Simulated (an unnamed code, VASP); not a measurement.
**Cross-check of ZrGe between VASP and the unnamed code**

Aim: how closely do two programs agree when they are given the same cell, functional and k mesh? The cell is generated by rule, not measured, and may not be a known phase. The cell is taken from a series of runs on this material, whose earlier steps may have relaxed, scaled, displaced or heated it; both programs get it as it stands.

Main program and level: unnamed code; plane waves, with VASP 6.6.1 beside it; LDA.

## (1) The structure

Symmetry: F-43m, No. 216, cubic system. Conventional cell: a = 5.905 Å, b = 5.905 Å, c = 5.905 Å, α = 90.00°, β = 90.00°, γ = 90.00°. Nearest to Zr lie 4 Ge at 2.56 Å. Nearest to Ge lie 4 Zr at 2.56 Å. Farther neighbours are not listed.

Structure file:

```cif
data_structure
_symmetry_space_group_name_H-M 'F-43m'
_symmetry_Int_Tables_number 216
_cell_length_a 5.9047
_cell_length_b 5.9047
_cell_length_c 5.9047
_cell_angle_alpha 90.000
_cell_angle_beta 90.000
_cell_angle_gamma 90.000
_cell_volume 205.87
loop_
_atom_site_label
_atom_site_type_symbol
_atom_site_symmetry_multiplicity
_atom_site_Wyckoff_symbol
_atom_site_fract_x
_atom_site_fract_y
_atom_site_fract_z
_atom_site_occupancy
Zr1 Zr 4 a 0.00000 0.00000 0.00000 1
Ge1 Ge 4 d 0.25000 0.25000 0.75000 1
```

## (2) the unnamed code: single point, LDA, pair 1

The unnamed code runs on its default PAW (the set named soft_2) files.

With cell and atoms fixed, the geometry can't cause a difference; cores, projectors, grids and the points listed under the comparison can.

The input, input.yaml:

```yaml
crystal:
  lattice:
    - [0.0, 2.95234, 2.95234]
    - [2.95234, 0.0, 2.95234]
    - [2.95234, 2.95234, 0.0]
  atoms:
    - { symbol: Zr, position: [0.0, 0.0, 0.0] }
    - { symbol: Ge, position: [0.25, 0.25, 0.25] }
kpoints:
  mp_grid: { grid: [6, 6, 6] }
hamiltonian:
  xc: lda
scf:
  occupations: { method: gaussian, width: 0.1 }
output:
  forces: true
  stress: true
  eigenvalues: true
```

Run with:

```
$ dft run input.yaml --threads 4 --pin off --max-ram 7168MiB --backend cpu --events-out ev --progress --plain --runs-dir out
```

Numbers of over 12 decimals in the logs are rounded to 6 here.

The log of the run:

```text
Engine: dft, aarch64-unknown-linux-gnu
Pseudopotentials: kind: paw
Pseudopotential: Zr, paw, valence charge 12, recommended cutoff 420 eV (normal), Zr.paw
Pseudopotential: Ge, paw, valence charge 14, recommended cutoff 420 eV (normal), Ge.paw
Functional definition: SPW92
  exchange = slater_x
  correlation = pw_c
Crystal: 2 atoms, lattice volume = 51.467 Å³
Basis set: ecut = 420 eV, 965 PW (Γ)
Bands: 17, of which v1, the nominal top of the filled ones, is band 13 counted from 1 (12 counted from 0)
Symmetry: 24 space group operations
Space group: F-43m (ITA 216), of the structure as read, at distance tolerance 3.7e-5 Å
k-points: 16 of 216 (time reversal used)
Non-local potential: Zr, projectors of the file, l = 0: 3, l = 1: 2, l = 2: 2, l = 3: 2
Non-local potential: Ge, projectors of the file, l = 0: 2, l = 1: 2, l = 2: 3, l = 3: 1
PAW form: soft (Blöchl's): semilocal exchange-correlation on the pseudo side does not see the compensation charge
PAW frozen core: Zr, regenerated for the run's functional, and the local potential with it (the file was generated under x = pbe(κ = 0.804, μ = 0.219515), c = pbe(β = 0.066725))
PAW frozen core: Ge, regenerated for the run's functional, and the local potential with it (the file was generated under x = pbe(κ = 0.804, μ = 0.219515), c = pbe(β = 0.066725))
PAW one-centre angular grid: Zr, 590 points (default); XC on 64 Gauss nodes
PAW one-centre angular grid: Ge, 590 points (default); XC on 64 Gauss nodes
Initial density: superposition of atomic densities (neutral atoms: chi_scale 0, normalization atom), corrected by the library's trained network
Initial wavefunctions: pseudopotential atomic-orbital guess
Functional: x = slater, c = lda
SCF iter   1: F=—  HF=-8292.592258 eV  |F-HF|=—  |Δ(HF+E_count)|=         —  Δρ=6.35e-3  dr2=1.47e-2  ethr=1.77e-3  ⟨swp⟩=5.1  Hψ=1278  notcnv=0
preconditioner: auto → Kerker (q_TF=auto, 2.435 Å⁻¹)  [metal: Δε(μ)=0.033 eV  Ē_g=5.589 eV  σ=0.100 eV  W_gap=0.18  n_scr=14 (ndim 8)  ℏωp=14.6 eV  f_vac=0.000  D(μ)=1.28/eV (n_scr^D=8)]
SCF iter   2: F=—  HF=-8292.588954 eV  |F-HF|=—  |Δ(HF+E_count)|=   3.30e-3  Δρ=3.03e-3  dr2=3.26e-3  ethr=5.66e-5  ⟨swp⟩=1.0  Hψ=400  notcnv=0
SCF iter   3: F=—  HF=-8292.588308 eV  |F-HF|=—  |Δ(HF+E_count)|=   6.46e-4  Δρ=6.40e-4  dr2=1.73e-4  ethr=1.25e-5  ⟨swp⟩=2.0  Hψ=332  notcnv=0
SCF iter   4: F=—  HF=-8292.588276 eV  |F-HF|=—  |Δ(HF+E_count)|=   3.17e-5  Δρ=2.72e-4  dr2=4.91e-5  ethr=6.67e-7  ⟨swp⟩=2.2  Hψ=452  notcnv=0
SCF iter   5: F=—  HF=-8292.588269 eV  |F-HF|=—  |Δ(HF+E_count)|=   6.96e-6  Δρ=9.99e-5  dr2=7.33e-6  ethr=1.89e-7  ⟨swp⟩=2.0  Hψ=380  notcnv=0
SCF iter   6: F=—  HF=-8292.588269 eV  |F-HF|=—  |Δ(HF+E_count)|=   2.57e-7  Δρ=2.72e-5  dr2=6.13e-7  ethr=2.82e-8  ⟨swp⟩=1.0  Hψ=272  notcnv=0
SCF iter   7: F=-8292.588269 eV  HF=-8292.588269 eV  |F-HF|=8.49e-10  |Δ(HF+E_count)|=   2.23e-8  Δρ=5.65e-6  dr2=1.88e-8  ethr=3.85e-10  ⟨swp⟩=4.1  Hψ=985  notcnv=0
SCF 1 converged in 7 iterations: F = -8292.588269 eV  dr2 = 1.88e-8
  greatest PAW one-centre occupation: 0.998 electrons in one spin orbital (limit 2), on the Ge atom at site 1 (counted from 0), in its partial waves of l = 2
SCF converged after 7 iterations
Free energy (F): -8292.588269 eV
Harris-Foulkes:  -8292.588269 eV  (|F-HF|=8.49e-10)
Internal energy: -8292.582324 eV  (E = F + TS)
E sigma→0 (E₀):  -8292.585296 eV
Entropy (-TS):   -0.005945 eV (-2.973 meV/atom)
Fermi energy:    8.769630 eV
--- Per-component energies (eV) ---
  E_band       = -289.043091
  E_kinetic    = 446.930003
  E_local      = -3398.909829  (includes V_loc(G=0)·N_el)
  E_nonlocal   = 506.046296
  E_hartree    = 1405.944408
  E_xc         = -236.029027
  E_vxc        = -256.075255  (∫ρ·V_xc dr)
  E_paw        = -4789.516367  (= ΣΔE_a)
  E_vpaw       = -398.921719  (= ΣTr[D̂ρ^β])
  E_aug_tail   = 0.000333  (compensation charges beyond the density's cutoff)
  E_ewald      = -2229.326868
  E_core_change = 2.278727  (= ΣΔE_core)
  E_smearing   = -0.005945  (= −TS)
  E_closure    = 0.000000  (closes the sum)
  Σ components = -8292.588269   (vs F -8292.588269, Δ=0.00e0)
--- Forces (eV/Å), atoms counted from 1 ---
  atom   1  Zr     0.00000000    -0.00000000     0.00000000
  atom   2  Ge     0.00000000    -0.00000000     0.00000000
  max |Σ_I F_I| component: 4.14e-16 eV/Å
--- Stress (GPa, compression-positive) ---
        3.255489       0.000000      -0.000000
       -0.000000       3.255489       0.000000
       -0.000000       0.000000       3.255489
  P = ⅓ Tr σ = 3.2555 GPa (32.555 kbar)
--- Band table (eV; the first three rows and the last of 16) ---
  k-point 0: bands = [... 9 lower, -0.1529, 7.1402, 7.1402, 7.1402, 10.1973, 10.1973, 12.4798, 16.0991]
  k-point 1: bands = [... 9 lower, 0.1167, 6.7333, 7.2847, 7.2847, 10.0933, 10.0933, 13.2856, 14.8338]
  k-point 2: bands = [... 9 lower, 0.7032, 6.2613, 7.4913, 7.4913, 10.2571, 10.2571, 12.0492, 14.4249]
  k-point 15: bands = [... 9 lower, 1.4377, 6.1207, 7.7375, 8.6633, 8.8319, 10.4566, 11.0660, 11.8542]
```

Run time: 0.57 s. Hardware: 4 threads of Arm Neoverse V1, shared host; peak memory 0.32 GiB.

The column dr2 measures how far the density is from self-consistency, as an energy; F and HF (Harris–Foulkes) agree once it is small.

The run ends at a pressure of 3.26 GPa.

## (3) VASP: single point, LDA, pair 1

The same cell, functional (in two slightly different forms), mesh and smearing now go to VASP, with its own data sets.

Lines of VASP's logs that name or quote its potential files are left out.

The input, INCAR:

```
SYSTEM = ZrGe
PREC = Accurate
ENCUT = 500
EDIFF = 1E-06
NELM = 120
ISMEAR = 0
SIGMA = 0.1
LREAL = .FALSE.
ALGO = Normal
GGA = PW92
NBANDS = 19
LASPH = .TRUE.
LORBIT = 11
LWAVE = .FALSE.
LCHARG = .FALSE.
ISIF = 2
GGA_COMPAT = .FALSE.
KPAR = 2
```

The input, POSCAR:

```
ZrGe
1.0
    0.0000000000      2.9523400000      2.9523400000
    2.9523400000      0.0000000000      2.9523400000
    2.9523400000      2.9523400000      0.0000000000
Zr Ge
1 1
Direct
    0.0000000000      0.0000000000      0.0000000000
    0.2500000000      0.2500000000      0.2500000000
```

The input, KPOINTS:

```
Automatic mesh
0
Gamma
6 6 6
0 0 0
```

Potentials, in the order of the species: Zr_sv and Ge_d (LDA family, release 64).

Run with:

```
$ mpirun -np 2 vasp_std
```

The log of the run:

```text
[banner, memory and clock lines left out]
running    2 mpi-ranks, on    1 nodes
 distrk:  each k-point on    1 cores,    2 groups
 distr:  one band on    1 cores,    1 groups

 POSCAR found type information on POSCAR ZrGe
 POSCAR found :  2 types and       2 ions
|                                                                             |
|               ----> ADVICE to this user running VASP <----                  |
|                                                                             |
|     You enforced a specific xc type in the INCAR file but a different       |
|     [... a line on the potential file left out ...]
|     I HOPE YOU KNOW WHAT YOU ARE DOING!                                     |
|                                                                             |

 LDA part: xc-table for (Slater(with rela. corr.)+PW92), standard interpolation
 POSCAR, INCAR and KPOINTS ok, starting setup
 FFT: planning ... GRIDC
 FFT: planning ... GRID_SOFT
 FFT: planning ... GRID
 WAVECAR not read
 entering main loop
       N       E                     dE             d eps       ncg     rms          rms(c)
DAV:   1     0.261355810824E+03    0.26136E+03   -0.13769E+04   678   0.284E+03
DAV:   2     0.154749414890E+02   -0.24588E+03   -0.23921E+03   620   0.659E+02
DAV:   3    -0.134819605578E+02   -0.28957E+02   -0.28558E+02   679   0.145E+02
DAV:   4    -0.152903120404E+02   -0.18084E+01   -0.18027E+01  1030   0.358E+01
DAV:   5    -0.153090506343E+02   -0.18739E-01   -0.18731E-01   728   0.333E+00    0.121E+01
DAV:   6    -0.139014105554E+02    0.14076E+01   -0.37418E+00  1024   0.680E+01    0.377E+00
DAV:   7    -0.138802917512E+02    0.21119E-01   -0.34328E-01   730   0.530E+00    0.168E+00
DAV:   8    -0.138775241716E+02    0.27676E-02   -0.51787E-02   948   0.354E+00    0.456E-01
DAV:   9    -0.138760373507E+02    0.14868E-02   -0.10341E-02   942   0.129E+00    0.932E-02
DAV:  10    -0.138758979425E+02    0.13941E-03   -0.11256E-03   751   0.324E-01    0.365E-02
DAV:  11    -0.138758845033E+02    0.13439E-04   -0.50275E-05   802   0.652E-02    0.103E-02
DAV:  12    -0.138758811658E+02    0.33375E-05   -0.22655E-05   824   0.327E-02    0.644E-03
DAV:  13    -0.138758811881E+02   -0.22380E-07   -0.27628E-06   539   0.164E-02
   1 F= -.13875881E+02 E0= -.13872875E+02  d E =-.601152E-02
```

Parts of OUTCAR (step 3):

```text
ion  position               nearest neighbor table
   1  0.000  0.000  0.000-   2 2.56   2 2.56   2 2.56   2 2.56
   2  0.250  0.250  0.250-   1 2.56   1 2.56   1 2.56   1 2.56

  LATTYP: Found a face centered cubic cell.
 ALAT       =     5.9046800000

 Subroutine GETGRP returns: Found 24 space group operations
 (whereof 24 operations were pure point group operations)

The static configuration has the point symmetry T_d .

 Found     16 irreducible k-points:

   k-points           NKPTS =     16   k-points in BZ     NKDIM =     16   number of bands    NBANDS=     19

   dimension x,y,z NGX =    30 NGY =   30 NGZ =   30
   dimension x,y,z NGXF=    60 NGYF=   60 NGZF=   60

   ENCUT  =  500.0 eV  36.75 Ry    6.06 a.u.   7.61  7.61  7.61*2*pi/ulx,y,z

   NELECT =      26.0000    total number of electrons

 k-points in reciprocal lattice and weights: Automatic mesh
   0.00000000  0.00000000  0.00000000       0.005
   0.16666667  0.00000000  0.00000000       0.037
   0.33333333  0.00000000  0.00000000       0.037
   0.50000000  0.00000000  0.00000000       0.019
   0.16666667  0.16666667  0.00000000       0.028
   0.33333333  0.16666667  0.00000000       0.111
   0.50000000  0.16666667  0.00000000       0.111
  -0.33333333  0.16666667  0.00000000       0.111
  -0.16666667  0.16666667  0.00000000       0.056
[...]
-0.33333333  0.33333333  0.16666667       0.111
  -0.33333333  0.50000000  0.16666667       0.056

 average (electrostatic) potential at core
       1 -78.5292       2 -73.6412

 E-fermi :   4.9924

 k-point     1 :       0.0000    0.0000    0.0000
  band No.  band energies     occupation
    ...
      9     -18.2991      2.00000
     10      -3.9109      2.00000
     11       3.3601      2.00000
     12       3.3601      2.00000
     13       3.3601      2.00000
     14       6.4167      0.00000
     15       6.4167      0.00000
     16       8.7205      0.00000
     17      12.3235      0.00000
     18      12.3235      0.00000
    ...

 k-point     2 :       0.1667    0.0000    0.0000
  band No.  band energies     occupation
    ...
      9     -18.3012      2.00000
     10      -3.6413      2.00000
     11       2.9558      2.00000
     12       3.5047      2.00000
     13       3.5047      2.00000
     14       6.3127      0.00000
     15       6.3127      0.00000
     16       9.5221      0.00000
     17      11.0646      0.00000
     18      12.2489      0.00000
    ...

 k-point     3 :       0.3333    0.0000    0.0000
  band No.  band energies     occupation
    ...
      9     -18.3059      2.00000
     10      -3.0551      2.00000
     11       2.4877      2.00000
     12       3.7113      2.00000
     13       3.7113      2.00000
     14       6.4767      0.00000
     15       6.4767      0.00000
     16       8.2760      0.00000
     17      10.6618      0.00000
     18      10.9068      0.00000
    ...

  Total        1.0927508      1.0927508      1.0927508      0.0000000     -0.0000000      0.0000000
  in kB       34.0175153     34.0175153     34.0175153      0.0000000     -0.0000000      0.0000000
  external PRESSURE =      34.0175153 kB  Pullay stress =       0.0000000 kB

  energy-cutoff  :      500.00
  volume of cell :       51.47
      direct lattice vectors                 reciprocal lattice vectors
     0.000000000  2.952340000  2.952340000    -0.169357188  0.169357188  0.169357188
     2.952340000  0.000000000  2.952340000     0.169357188 -0.169357188  0.169357188
     2.952340000  2.952340000  0.000000000     0.169357188  0.169357188 -0.169357188

 POSITION                                       TOTAL-FORCE (eV/Angst)
 -----------------------------------------------------------------------------------
      0.00000      0.00000      0.00000         0.000000      0.000000      0.000000
      1.47617      1.47617      1.47617        -0.000000     -0.000000     -0.000000
 -----------------------------------------------------------------------------------
    total drift:                               -0.000001     -0.000001     -0.000001

  FREE ENERGIE OF THE ION-ELECTRON SYSTEM (eV)
  ---------------------------------------------------
  free  energy   TOTEN  =       -13.8758811881 eV

  energy  without entropy=      -13.8698696683  energy(sigma->0) =      -13.87287543

 total charge
# of ion       s       p       d       tot
------------------------------------------
    1        2.195   5.965   1.684   9.844
    2        1.195   1.484   9.977  12.656
--------------------------------------------------
tot          3.389   7.449  11.662  22.500

[... 3 further parts left out ...]
```

The k-mesh is coarse for a metal.

The run ends at a pressure of 3.40 GPa.

## (4) Comparison

Known differences besides the potentials themselves: the cutoff is 420 eV in the unnamed code and 500 eV in VASP; VASP's log shows a relativistic correction to its local exchange, the unnamed code's none. Total energies have different zeros and are not compared.

Compared:

```
      quantity  unnamed  VASP  difference
pressure (GPa)    3.26  3.40       -0.15
```

## (5) the unnamed code: single point, LDA, pair 2

A single point takes one fixed geometry, so differences don't come from the geometry; what else differs is listed under the comparison. This pair takes another cell of the material, with 8 atoms against 2 for the pair before.

The cell is taken from a series of runs on this material, whose earlier steps may have relaxed, scaled, displaced or heated it; both programs get it as it stands.

The input, input.yaml:

```yaml
crystal:
  lattice:
    - [0.0, 0.0, -5.9985101266]
    - [5.9985101266, 0.0, 0.0]
    - [2.9992550633, -5.9985101266, -2.9992550633]
  atoms:
    - { symbol: Zr, position: [0.75, 0.25, 0.5] }
    - { symbol: Zr, position: [0.25, 0.75, 0.5] }
    - { symbol: Zr, position: [0.5, 0.5, 0.0] }
    - { symbol: Zr, position: [0.0, 0.0, 0.0] }
    - { symbol: Ge, position: [0.625, 0.625, 0.25] }
    - { symbol: Ge, position: [0.125, 0.125, 0.25] }
    - { symbol: Ge, position: [0.375, 0.875, 0.75] }
    - { symbol: Ge, position: [0.875, 0.375, 0.75] }
kpoints:
  mp_grid: { grid: [8, 8, 8] }
hamiltonian:
  xc: lda
scf:
  occupations: { method: gaussian, width: 0.1 }
output:
  forces: true
  stress: true
  eigenvalues: true
```

Run with:

```
$ dft run input.yaml --threads 4 --pin off --max-ram 7168MiB --backend cpu --events-out ev --progress --plain --runs-dir out
```

The log of the run:

```text
[...]
Crystal: 8 atoms, lattice volume = 215.839 Å³
Basis set: ecut = 420 eV, 4197 PW (Γ)
Bands: 63, of which v1, the nominal top of the filled ones, is band 52 counted from 1 (51 counted from 0)
Symmetry: 32 space group operations
[...]
k-points: 59 of 512 (time reversal used)
[...]
k-point 0: bands = [... 48 lower, 8.1014, 8.1014, 8.1917, 8.1917, 8.2355, 8.2599, 8.2599, 9.5712, ... 7 higher]
  k-point 1: bands = [... 48 lower, 8.0716, 8.0716, 8.1178, 8.1178, 8.2268, 8.2518, 8.2518, 9.4912, ... 7 higher]
  k-point 2: bands = [... 48 lower, 7.7944, 7.7944, 8.1580, 8.1580, 8.2336, 8.2336, 8.2624, 9.2723, ... 7 higher]
  k-point 58: bands = [... 48 lower, 7.1530, 7.1530, 7.1530, 7.1530, 9.6022, 9.6022, 9.6022, 9.6022, ... 7 higher]
[key lines of the parts left out:]
SCF converged after 8 iterations
Free energy (F): -33170.413368 eV
Fermi energy:    8.190759 eV
P = ⅓ Tr σ = -0.0000 GPa (-0.000 kbar)
```

Elapsed: 18 s, on 4 threads of Arm Neoverse V1, shared host; peak memory 0.91 GiB.

The run ends at a pressure of 0.00 GPa.

## (6) VASP: single point, LDA, pair 2

The same cell, functional (in two slightly different forms), mesh and smearing now go to VASP, with its own data sets.

Changes to INCAR since step 3:

```diff
@@ -10,3 +10,3 @@
 GGA = PW92
-NBANDS = 19
+NBANDS = 64
 LASPH = .TRUE.
```

The input, POSCAR:

```
ZrGe
1.0
    0.0000000000      0.0000000000     -5.9985101266
    5.9985101266      0.0000000000      0.0000000000
    2.9992550633     -5.9985101266     -2.9992550633
Zr Ge
4 4
Direct
    0.7500000000      0.2500000000      0.5000000000
    0.2500000000      0.7500000000      0.5000000000
    0.5000000000      0.5000000000      0.0000000000
    0.0000000000      0.0000000000      0.0000000000
    0.6250000000      0.6250000000      0.2500000000
    0.1250000000      0.1250000000      0.2500000000
    0.3750000000      0.8750000000      0.7500000000
    0.8750000000      0.3750000000      0.7500000000
```

The input, KPOINTS:

```
Automatic mesh
0
Gamma
8 8 8
0 0 0
```

Run with:

```
$ mpirun -np 2 vasp_std
```

The log of the run:

```text
[banner, memory and clock lines left out]
running    2 mpi-ranks, on    1 nodes
[...]
[... a notice as in an earlier step ...]

 LDA part: xc-table for (Slater(with rela. corr.)+PW92), standard interpolation
 POSCAR, INCAR and KPOINTS ok, starting setup
[...]
entering main loop
       N       E                     dE             d eps       ncg     rms          rms(c)
DAV:   1     0.156904342118E+04    0.15690E+04   -0.46842E+04 10136   0.323E+03
DAV:   2     0.252851520138E+03   -0.13162E+04   -0.12618E+04  7840   0.108E+03
DAV:   3    -0.247827575650E+02   -0.27763E+03   -0.26869E+03  8728   0.267E+02
DAV:   4    -0.589738329075E+02   -0.34191E+02   -0.33614E+02 11008   0.944E+01
[...]
DAV:  11    -0.555747481330E+02    0.58691E-04   -0.96024E-04 10992   0.242E-01    0.397E-02
DAV:  12    -0.555747439961E+02    0.41369E-05   -0.10608E-04 11688   0.473E-02    0.809E-03
DAV:  13    -0.555747435166E+02    0.47953E-06   -0.73670E-06  8096   0.130E-02
   1 F= -.55574744E+02 E0= -.55566550E+02  d E =-.163865E-01
```

OUTCAR, selected parts (step 6):

```text
  Total        0.1295618      0.1368458      0.1295618      0.0000000      0.0000000      0.0000000
  in kB        0.9617396      1.0158082      0.9617396      0.0000000      0.0000000      0.0000000
  external PRESSURE =       0.9797625 kB  Pullay stress =       0.0000000 kB

 POSITION                                       TOTAL-FORCE (eV/Angst)
 -----------------------------------------------------------------------------------
      2.99926     -2.99926     -5.99851         0.000000      0.000000     -0.000000
      5.99851     -2.99926     -2.99926         0.000000      0.000000      0.000000
      2.99926      0.00000     -2.99926         0.000000     -0.000000     -0.000000
      0.00000      0.00000      0.00000        -0.000000      0.000000     -0.000000
      4.49888     -1.49963     -4.49888        -0.000000     -0.000000      0.000000
      1.49963     -1.49963     -1.49963        -0.000000     -0.000000      0.000000
      7.49814     -4.49888     -4.49888        -0.000000     -0.000000      0.000000
      4.49888     -4.49888     -7.49814        -0.000000     -0.000000      0.000000
 -----------------------------------------------------------------------------------
    total drift:                                0.000001      0.000006     -0.000001

  FREE ENERGIE OF THE ION-ELECTRON SYSTEM (eV)
  ---------------------------------------------------
  free  energy   TOTEN  =       -55.5747435166 eV

  energy  without entropy=      -55.5583570588  energy(sigma->0) =      -55.56655029

[... 3 further parts left out ...]
[key lines of the parts left out:]
E-fermi :   4.5878
```

The run ends at a pressure of 0.10 GPa.

## (7) Side by side

The two programs side by side:

```
      quantity  unnamed  VASP  difference
pressure (GPa)    0.00  0.10       -0.10
```

(Part 1 of 2 ends here.)

[Lines on the potential files, build, host, timing and source positions are cut from VASP's logs without a mark.]

[Logs are printed without paths, hosts, clocks, repeated set-up lines and the standing remarks that a program may print on its own settings, such as how far it seeks lower states.]

[Hosts, paths, dates, database ids (printed as entryN), source tags and the programs' standing remarks are cut or masked in the printed files.]

[VASP runs that did not converge can be left out without a line of their own.]
